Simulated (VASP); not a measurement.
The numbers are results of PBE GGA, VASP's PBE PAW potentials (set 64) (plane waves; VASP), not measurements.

VASP ran on this input.

KPOINTS:
```
Automatic
0
G
8 8 4
0 0 0
```

**INCAR**
```
ALGO  =  Normal
EDIFF  =  1E-7
ENCUT  =  480
GGA  =  PE
ISIF  =  2
ISMEAR  =  0
LASPH  =  .True.
LCHARG  =  .False.
LMAXMIX  =  4
LREAL  =  .False.
LWAVE  =  .False.
NELM  =  100
PREC  =  Accurate
SIGMA  =  0.05
SYSTEM  =  ZrS2
```

POSCAR:
```
ZrS2
13.2241820
  0.1406332522  -0.2435839397   0.0000000000
  0.1406332522   0.2435839397   0.0000000000
  0.0000000000   0.0000000000   0.5000000166
Zr S
1 2
Cartesian
  0.0000000000   0.0000000000   0.0000000000
  0.1406332522   0.0811948090   0.1107987344
  0.1406332522  -0.0811948090   0.3892012822
```

POTCAR, in this order: Zr_sv S (PBE.64 set). Program: vasp_std.

The resulting files:

**OSZICAR**
```
       N       E                     dE             d eps       ncg     rms          rms(c)
DAV:   1     0.174927527808E+03    0.17493E+03   -0.11453E+04  1120   0.128E+03
DAV:   2    -0.131595481594E+02   -0.18809E+03   -0.18599E+03  1448   0.302E+02
DAV:   3    -0.234685839800E+02   -0.10309E+02   -0.10296E+02  2056   0.685E+01
DAV:   4    -0.237087062332E+02   -0.24012E+00   -0.24008E+00  1552   0.913E+00
DAV:   5    -0.237155877950E+02   -0.68816E-02   -0.68814E-02  1864   0.125E+00    0.153E+01
DAV:   6    -0.214704733646E+02    0.22451E+01   -0.95952E+00  1328   0.168E+01    0.783E+00
DAV:   7    -0.214209715528E+02    0.49502E-01   -0.63322E-01  1736   0.484E+00    0.363E+00
DAV:   8    -0.214225800930E+02   -0.16085E-02   -0.92338E-02  1488   0.207E+00    0.640E-01
DAV:   9    -0.214239105662E+02   -0.13305E-02   -0.11293E-02  1624   0.739E-01    0.465E-01
DAV:  10    -0.214241526335E+02   -0.24207E-03   -0.15868E-03  1544   0.293E-01    0.156E-01
DAV:  11    -0.214242095244E+02   -0.56891E-04   -0.17742E-04  1384   0.944E-02    0.516E-02
DAV:  12    -0.214242426302E+02   -0.33106E-04   -0.70067E-05  1464   0.566E-02    0.311E-02
DAV:  13    -0.214242465106E+02   -0.38804E-05   -0.32965E-06  1640   0.126E-02    0.112E-02
DAV:  14    -0.214242472965E+02   -0.78596E-06   -0.17382E-06  1528   0.940E-03    0.801E-04
DAV:  15    -0.214242473858E+02   -0.89237E-07   -0.98127E-08  1120   0.222E-03
   1 F= -.21424247E+02 E0= -.21424247E+02  d E =-.569020E-16
```

**OUTCAR**
```
------------------------ aborting loop because EDIFF is reached ----------------------------------------
  FORCE on cell =-STRESS in cart. coord.  units (eV):
  Direction    XX          YY          ZZ          XY          YZ          ZX
  --------------------------------------------------------------------------------------
  Total       -1.1987596     -1.1987596     -0.9847004      0.0000000      0.0000000     -0.0000000
  in kB      -24.2437363    -24.2437367    -19.9145984      0.0000000      0.0000000     -0.0000000
  external PRESSURE =     -22.8006904 kB  Pullay stress =       0.0000000 kB
  volume of cell :       79.22
      direct lattice vectors                 reciprocal lattice vectors
     1.859759722 -3.221198351  0.000000000     0.268851935 -0.155221736  0.000000000
     1.859759722  3.221198351  0.000000000     0.268851935  0.155221736  0.000000000
     0.000000000  0.000000000  6.612091219     0.000000000  0.000000000  0.151238083
 POSITION                                       TOTAL-FORCE (eV/Angst)
 -----------------------------------------------------------------------------------
      0.00000      0.00000      0.00000         0.000000      0.000000     -0.000000
      1.85976      1.07373      1.46522        -0.000000     -0.000000     -0.340726
      1.85976     -1.07373      5.14687         0.000000      0.000000      0.340726
 -----------------------------------------------------------------------------------
    total drift:                                0.000000      0.000000      0.000000
  FREE ENERGIE OF THE ION-ELECTRON SYSTEM (eV)
  ---------------------------------------------------
  free  energy   TOTEN  =       -21.4242473858 eV

  energy  without entropy=      -21.4242473858  energy(sigma->0) =      -21.42424739
```
(Selected blocks of OUTCAR.)

**OUTCAR**
```
 val. band max:        2.9841225910   @ k =   0.0000   0.0000   0.0000

 cond. band min:       4.1110883615   @ k =   0.5000   0.0000   0.5000


 Fermi energy:         3.2535457442

 k-point     1 :       0.0000    0.0000    0.0000
  band No.  band energies     occupation
      1     -46.0148      2.00000
      2     -24.0443      2.00000
      3     -23.9089      2.00000
      4     -23.9089      2.00000
      5      -9.2761      2.00000
      6      -8.1250      2.00000
      7      -0.8014      2.00000
      8       0.4743      2.00000
      9       0.4743      2.00000
     10       2.7089      2.00000
     11       2.9841      2.00000
     12       2.9841      2.00000
     13       4.6656      0.00000
     14       4.6656      0.00000
     15       5.4230      0.00000
     16       8.0027      0.00000

 k-point     2 :       0.1250    0.0000    0.0000
  band No.  band energies     occupation
      1     -46.0126      2.00000
      2     -24.0375      2.00000
      3     -23.9415      2.00000
      4     -23.9160      2.00000
      5      -9.1327      2.00000
      6      -8.1490      2.00000
      7      -0.6086      2.00000
      8       0.2749      2.00000
      9       0.5603      2.00000
     10       2.1103      2.00000
     11       2.6221      2.00000
     12       2.8543      2.00000
     13       4.7355      0.00000
     14       5.1080      0.00000
     15       5.6085      0.00000
     16       7.5822      0.00000

 k-point     3 :       0.2500    0.0000    0.0000
  band No.  band energies     occupation
      1     -46.0072      2.00000
      2     -24.0246      2.00000
      3     -24.0154      2.00000
      4     -23.9330      2.00000
      5      -8.7759      2.00000
      6      -8.1964      2.00000
      7      -0.2207      2.00000
      8       0.1189      2.00000
      9       0.7169      2.00000
     10       0.7815      2.00000
     11       2.1639      2.00000
     12       2.6737      2.00000
     13       4.5354      0.00000
...
```

Without a dispersion term in the relaxation, distances and binding between the weakly bound layers, chains or molecules are unreliable, and so is what depends on them.

The compound is ZrS2 in the 1T layered structure. This cell was strained or had an atom moved on purpose.
